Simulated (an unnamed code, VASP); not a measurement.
# Nb2SbN: VASP beside the unnamed code, part 2 of 2

One calculation is typed for both programs; each brings its own data sets and cutoff. How far apart do they land? The cell is invented: As first built, before any earlier steps moved the atoms: it takes the HfN structure with some of its atoms replaced by other elements, volume scaled by an estimate. It may not be a known or stable phase. The cell comes out of the VASP series on this material, whose earlier steps may have relaxed, scaled or displaced it; both programs get it as it stands.

VASP 6.6.1 and the unnamed code.

So far. Step 3 (unnamed code: single point, PBEsol): The run ends at a pressure of 0.19 GPa, with forces up to 0.077 eV/Å.

## (5) the unnamed code: single point, PBEsol

Level of this step: the unnamed code beside VASP: Kohn-Sham DFT, plane waves, PBEsol (unnamed code).

With cell and atoms fixed, the geometry can't cause a difference; cores, projectors, grids and the points listed under the comparison can. The cell compared in this pair holds 57.84 Å³, against 61.54 Å³ for the pair before.

The cell is a member of a volume series, scaled by 0.94 from a relaxed one, so a pressure remains.

The input, input.yaml:

```yaml
crystal:
  lattice:
    - [1.6017201845, 0.9247535787, 6.5087399268]
    - [-1.6017201845, 0.9247535787, 6.5087399268]
    - [0.0, -1.8495071671, 6.5087399268]
  atoms:
    - { symbol: Sb, position: [0.5, 0.5, 0.5] }
    - { symbol: Nb, position: [0.7199057597, 0.7199057597, 0.7199057597] }
    - { symbol: Nb, position: [0.2800942403, 0.2800942403, 0.2800942403] }
    - { symbol: "N", position: [0.0, 0.0, 0.0] }
hamiltonian:
  xc: pbesol
  pseudopotentials: { kind: paw }
kpoints:
  mp_grid: { grid: [7, 7, 7] }
scf:
  occupations: { method: gaussian, width: 0.05 }
  n_extra_bands: 5
output:
  forces: true
  stress: true
  eigenvalues: true
  write_density: true
  write_potential: true
  elf: true
  volumetric_format: npy
```

On the command line:

```bash
$ dft run input.yaml --threads 2 --pin off --max-ram 4608MiB --backend cpu --events-out ev --progress --plain --runs-dir out
```

Numbers of over 12 decimals in the logs are rounded to 6 here.

The program printed:

```text
[...]
Crystal: 4 atoms, lattice volume = 57.844 Å³
Basis set: ecut = 420 eV, 1167 PW (Γ), FFT grids on a1−a2, a2, −a2+a3, exchange–correlation on 48×96×48 points (8 copies of the dense FFT grid, shifted against one another)
Bands: 28, of which v1, the nominal top of the filled ones, is band 23 counted from 1 (22 counted from 0)
Symmetry: 12 space group operations
[...]
k-point 0: bands = [... 19 lower, 17.3498, 17.3498, 18.3794, 19.6135, 19.6135, 20.0254, 20.8031, 21.0994, ... 1 higher]
  k-point 1: bands = [... 19 lower, 16.6337, 17.5401, 18.1607, 18.5427, 19.5547, 20.4515, 21.2337, 21.2338, ... 1 higher]
  k-point 2: bands = [... 19 lower, 15.6120, 16.1747, 18.0022, 18.2031, 20.2690, 20.3872, 20.4785, 21.2105, ... 1 higher]
  k-point 43: bands = [... 19 lower, 16.5770, 17.6466, 17.8659, 18.6699, 19.0716, 20.6619, 21.3446, 21.8194, ... 1 higher]
[key lines of the parts left out:]
SCF converged after 7 iterations
Free energy (F): -15780.012609 eV
Fermi energy:    19.083168 eV
P = ⅓ Tr σ = 15.1263 GPa (151.263 kbar)
```

The job ended after 3 s (2 threads of Intel Xeon Platinum 8259CL at 2.50GHz (Skylake/Cascade Lake), shared host; peak memory 0.46 GiB; 5.6 s of CPU time).

The run ends at a pressure of 15.13 GPa, with forces up to 0.75 eV/Å.

## (6) VASP: single point, PBEsol

The same cell, functional, mesh and smearing now go to VASP, with its own data sets and cutoff.

The input, INCAR:

```
SYSTEM = Nb2SbN
PREC = Accurate
ENCUT = 520
EDIFF = 1E-06
NELM = 100
ISMEAR = 0
SIGMA = 0.05
LREAL = .FALSE.
ALGO = Normal
GGA = PS
NBANDS = 24
LORBIT = 11
LWAVE = .FALSE.
LCHARG = .FALSE.
KPAR = 2
ISIF = 2
```

The input, POSCAR:

```
Nb2SbN
1.0
    1.6017201845      0.9247535787      6.5087399268
   -1.6017201845      0.9247535787      6.5087399268
    0.0000000000     -1.8495071671      6.5087399268
Sb Nb N
1 2 1
Direct
    0.5000000000      0.5000000000      0.5000000000
    0.7199057597      0.7199057597      0.7199057597
    0.2800942403      0.2800942403      0.2800942403
    0.0000000000      0.0000000000      0.0000000000
```

The input, KPOINTS:

```
Automatic mesh
0
Gamma
7 7 7
0 0 0
```

The projector-augmented-wave data sets are Sb, Nb_sv and N (PBE family, release 64).

On the command line:

```bash
$ mpirun -np 2 vasp_std
```

The program printed:

```text
[banner, memory and clock lines left out]
running    2 mpi-ranks, on    1 nodes
[...]
[... a notice as in an earlier step ...]

 LDA part: xc-table for (Slater+PW92), standard interpolation
 POSCAR, INCAR and KPOINTS ok, starting setup
[...]
entering main loop
       N       E                     dE             d eps       ncg     rms          rms(c)
DAV:   1     0.391149729783E+03    0.39115E+03   -0.19001E+04  2112   0.151E+03
DAV:   2    -0.756629926138E+01   -0.39872E+03   -0.38824E+03  2656   0.557E+02
DAV:   3    -0.388591962624E+02   -0.31293E+02   -0.30685E+02  3648   0.123E+02
DAV:   4    -0.411983549094E+02   -0.23392E+01   -0.23311E+01  3304   0.297E+01
[...]
DAV:  12    -0.376364518268E+02    0.11748E-04   -0.11882E-04  2992   0.113E-01    0.158E-02
DAV:  13    -0.376364543453E+02   -0.25185E-05   -0.11209E-05  3128   0.264E-02    0.365E-03
DAV:  14    -0.376364541600E+02    0.18538E-06   -0.49876E-07  1888   0.819E-03
   1 F= -.37636454E+02 E0= -.37635031E+02  d E =-.284568E-02
```

Parts of OUTCAR (step 6):

```text
  Total        5.3177442      5.3177442      5.5458307      0.0000000     -0.0000000      0.0000000
  in kB      147.2913305    147.2913312    153.6088896      0.0000000     -0.0000001      0.0000000
  external PRESSURE =     149.3971838 kB  Pullay stress =       0.0000000 kB

 POSITION                                       TOTAL-FORCE (eV/Angst)
 -----------------------------------------------------------------------------------
      0.00000     -0.00000      9.76311        -0.000000     -0.000000     -0.000000
      0.00000     -0.00000     14.05704         0.000000     -0.000000      0.732674
      0.00000     -0.00000      5.46918         0.000000      0.000000     -0.732674
      0.00000      0.00000      0.00000         0.000000      0.000000      0.000000
 -----------------------------------------------------------------------------------
    total drift:                                0.000000      0.000000     -0.000000

  FREE ENERGIE OF THE ION-ELECTRON SYSTEM (eV)
  ---------------------------------------------------
  free  energy   TOTEN  =       -37.6364541600 eV

  energy  without entropy=      -37.6336084767  energy(sigma->0) =      -37.63503132

[... 3 further parts left out ...]
[key lines of the parts left out:]
E-fermi :  13.1719
```

The k-mesh is coarse for a metal. The scan keeps the cell's shape and the fractional positions fixed.

## (7) Differences

Compared:

```
      quantity  unnamed  VASP  difference
pressure (GPa)   15.13  14.94       +0.19
```

Forces (eV/Å; atoms numbered as in POSCAR):

```
atom       unnamed x, y, z          VASP x, y, z
 Sb1   0.000, 0.000, 0.000   0.000, 0.000, 0.000
 Nb2   0.000, 0.000, 0.752   0.000, 0.000, 0.733
 Nb3  0.000, 0.000, -0.752  0.000, 0.000, -0.733
  N4   0.000, 0.000, 0.000   0.000, 0.000, 0.000
```

The forces differ by 7.8 meV/Å r.m.s., which is 2.6 % of the r.m.s. force of 0.30 eV/Å (both taken over all components). The unnamed code's pressure holds a Pulay correction of 0.19 GPa; VASP's holds none.

## (8) Results

| Item | Value |
| --- | --- |
| r.m.s. force difference (single point, PBEsol) | 8.1 meV/Å |
| r.m.s. force difference (single point, PBEsol, volume scaled by 0.94) | 2.6 % of the r.m.s. force |

**Reading.** The r.m.s. force difference is 2.6 % of the r.m.s. force (single point, PBEsol), within the 3 % picked in this series as the mark of a large difference. How closely two codes agree says nothing of how well the functional describes the real material.

[Lines on the potential files, build, host, timing and source positions are cut from VASP's logs without a mark.]

[Logs are printed without paths, hosts, clocks, repeated set-up lines and the standing remarks that a program may print on its own settings, such as how far it seeks lower states.]

[Hosts, paths, dates, database ids (printed as entryN), source tags and the programs' standing remarks are cut or masked in the printed files.]
